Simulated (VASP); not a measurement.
**TaAlO3: single point with PBE**

The system is TaAlO3.

```
Ta Al O
1.0
     5.85576    0.00000    0.00000
    -1.46394    2.53562    0.00000
     0.00000    0.00000    7.66894
Ta Al O
2 2 6
Direct
  0.00000 0.00000 0.16544
  0.50000 0.00000 0.16544
  0.33333 0.33333 0.54570
  0.83333 0.33333 0.54570
  0.00000 0.00000 0.62570
  0.50000 0.00000 0.62570
  0.16667 0.66667 0.00791
  0.66667 0.66667 0.00791
  0.16667 0.66667 0.36231
  0.66667 0.66667 0.36231
```

The cell was built by a generator and needn't be a form met in nature.

```yaml
Program: VASP 6.6.1
Task: single point
Functional: PBE
Potentials_or_basis: VASP PAW PBE potentials, release 64 (Ta_pv, Al, O)
Cutoff: 520 eV
k_mesh: 7 × 7 × 3
Occupations: gaussian, width 0.05 eV
Spin: no spin polarisation
```

```yaml
Pressure: 0.1 GPa
Largest_force: 0.009 eV/Å
Band_gap_on_the_k_mesh: 0.79 eV
```

Forces in eV/Å, atoms in the order of the input:
```
Ta   0.005  0.003 -0.002
Ta   0.005  0.003 -0.002
Al  -0.003 -0.002 -0.008
Al  -0.003 -0.002 -0.008
O   -0.001  0.000  0.003
O   -0.001  0.000  0.003
O   -0.001 -0.001  0.009
O   -0.001 -0.001  0.009
O    0.001  0.000 -0.002
O    0.001  0.000 -0.002
```

Levels at points of the mesh, in eV from the valence-band top:
| k point | band 28 | band 29 | band 30 | band 31 | band 32 | band 33 | band 34 | band 35 | band 36 | band 37 |
| --- | --- | --- | --- | --- | --- | --- | --- | --- | --- | --- |
| (0.00, 0.00, 0.00) | -4.64 | -4.39 | -4.22 | -0.96 | -0.24 | 0.80 | 1.67 | 1.67 | 2.63 | 3.27 |

It took 2.3 min on 1 thread of AMD EPYC 7R13 Processor (Zen 3), with other jobs on the host, peak memory 0.21 GiB.

Caveat: spin-orbit coupling is left out, which moves the levels of the heavy elements; an odd mesh through Γ misses points on the zone boundary, where band edges often lie.
